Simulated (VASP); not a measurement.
These are vdW-DF-cx, VASP's PBE PAW potentials (set 64) (plane waves; VASP) values and carry that method's errors.

VASP ran on this input.

File KPOINTS:
```
Automatic mesh
0
Gamma
7 7 7
0 0 0
```

File POSCAR:
```
EuS
1
   -0.0000000000     2.8985232836     2.8985232836
    2.8985232836    -0.0000000000     2.8985232836
    2.8985232836     2.8985232836    -0.0000000000
Eu S
1 1
Direct
  0.0000000000   0.0000000000   0.0000000000
  0.5000000000   0.5000000000   0.5000000000
```

**INCAR**
```
ISIF  =  3
ENCUT  =  520   ! plane-wave cut-off (eV)
LUSE_VDW  =  .TRUE.
LWAVE  =  .FALSE.
SIGMA  =  0.05
AGGAC  =  0.0
LMAXMIX  =  6   ! l cut-off of mixed one-centre charges
IBRION  =  2
NSW  =  60
LASPH  =  .TRUE.
SYSTEM  =  EuS
GGA  =  CX
NELM  =  100   ! most electronic steps
EDIFF  =  1E-6   ! SCF stop (eV)
LREAL  =  .FALSE.   ! projection in real space or not
EDIFFG  =  -0.01
PREC  =  Accurate
ISMEAR  =  0   ! Gaussian
ALGO  =  Normal   ! blocked Davidson
LCHARG  =  .FALSE.
```

POTCAR, in this order: Eu_2 S (PBE.64 set). Program: vasp_std.

What VASP printed:

OUTCAR:
```
 ion  position               nearest neighbor table
   1  0.000  0.000  0.000-   2 2.90   2 2.90   2 2.90   2 2.90   2 2.90   2 2.90
   2  0.500  0.500  0.500-   1 2.90   1 2.90   1 2.90   1 2.90   1 2.90   1 2.90
  LATTYP: Found a face centered cubic cell.
 ALAT       =     5.7970465672
 Subroutine PRICEL returns:
 Original cell was already a primitive cell.
 Subroutine GETGRP returns: Found 48 space group operations
The static configuration has the point symmetry O_h .
The dynamic configuration has the point symmetry O_h .
 Subroutine INISYM returns: Found 48 space group operations
 Subroutine IBZKPT returns following result:
 Found     20 irreducible k-points:

 Following reciprocal coordinates:
            Coordinates               Weight
  0.000000  0.000000  0.000000      1.000000
  0.142857  0.000000  0.000000      8.000000
  0.285714  0.000000  0.000000      8.000000
  0.428571  0.000000  0.000000      8.000000
  0.142857  0.142857  0.000000      6.000000
  0.285714  0.142857  0.000000     24.000000
  0.428571  0.142857  0.000000     24.000000
 -0.428571  0.142857  0.000000     24.000000
 -0.285714  0.142857  0.000000     24.000000
 -0.142857  0.142857  0.000000     12.000000
  0.285714  0.285714  0.000000      6.000000
  0.428571  0.285714  0.000000     24.000000
 -0.428571  0.285714  0.000000     24.000000
 -0.285714  0.285714  0.000000     12.000000
  0.428571  0.428571  0.000000      6.000000
 -0.428571  0.428571  0.000000     12.000000
  0.428571  0.285714  0.142857     24.000000
 -0.428571  0.285714  0.142857     48.000000
 -0.428571  0.428571  0.142857     24.000000
 -0.285714  0.428571  0.142857     24.000000
   k-points           NKPTS =     20   k-points in BZ     NKDIM =     20   number of bands    NBANDS=     11
   number of dos      NEDOS =    301   number of ions     NIONS =      2
   total plane-waves  NPLWV =  27000
   dimension x,y,z NGX =    30 NGY =   30 NGZ =   30
...
```

File OSZICAR:
```
       N       E                     dE             d eps       ncg     rms          rms(c)
DAV:   1     0.731993423751E+02    0.73199E+02   -0.59824E+03   456   0.113E+03
DAV:   2    -0.851238660908E+00   -0.74051E+02   -0.69802E+02   640   0.284E+02
DAV:   3    -0.720793905631E+01   -0.63567E+01   -0.62823E+01   706   0.653E+01
DAV:   4    -0.730614613301E+01   -0.98207E-01   -0.98057E-01   704   0.733E+00
DAV:   5    -0.730892506212E+01   -0.27789E-02   -0.27784E-02   702   0.113E+00    0.151E+01
DAV:   6    -0.705616287404E+01    0.25276E+00   -0.77673E-01   696   0.532E+00    0.104E+01
DAV:   7    -0.707283576817E+01   -0.16673E-01   -0.16898E-01   760   0.283E+00    0.283E+00
DAV:   8    -0.707239272182E+01    0.44305E-03   -0.26672E-02   701   0.112E+00    0.111E-01
DAV:   9    -0.707264388758E+01   -0.25117E-03   -0.70916E-04   578   0.234E-01    0.103E-01
DAV:  10    -0.707287604770E+01   -0.23216E-03   -0.34138E-04   554   0.137E-01    0.676E-02
DAV:  11    -0.707287136623E+01    0.46815E-05   -0.50735E-05   706   0.534E-02    0.166E-02
DAV:  12    -0.707287211369E+01   -0.74746E-06   -0.24952E-06   556   0.130E-02
   1 F= -.70728721E+01 E0= -.70728721E+01  d E =-.707287E+01
```

### OUTCAR
```
------------------------ aborting loop because EDIFF is reached ----------------------------------------
  FORCE on cell =-STRESS in cart. coord.  units (eV):
  Direction    XX          YY          ZZ          XY          YZ          ZX
  --------------------------------------------------------------------------------------
  Total        0.0012132      0.0012132      0.0012132      0.0000000      0.0000000      0.0000000
  in kB        0.0399090      0.0399090      0.0399090      0.0000000      0.0000000      0.0000000
  external PRESSURE =       0.0399090 kB  Pullay stress =       0.0000000 kB
  volume of cell :       48.70
      direct lattice vectors                 reciprocal lattice vectors
     0.000000000  2.898523284  2.898523284    -0.172501633  0.172501633  0.172501633
     2.898523284  0.000000000  2.898523284     0.172501633 -0.172501633  0.172501633
     2.898523284  2.898523284  0.000000000     0.172501633  0.172501633 -0.172501633
  FREE ENERGIE OF THE ION-ELECTRON SYSTEM (eV)
  ---------------------------------------------------
  free  energy   TOTEN  =        -7.0728721137 eV

  energy  without entropy=       -7.0728721137  energy(sigma->0) =       -7.07287211

 reached required accuracy - stopping structural energy minimisation
```
(Selected blocks of OUTCAR.)

The 4f electrons are frozen in the core of the lanthanide potential, so 4f levels, which can set the real gap, and their magnetism are missing.

The compound is EuS in the rock salt structure. It was relaxed first, which changed the volume by -8 %. The start is the result of an earlier pass.
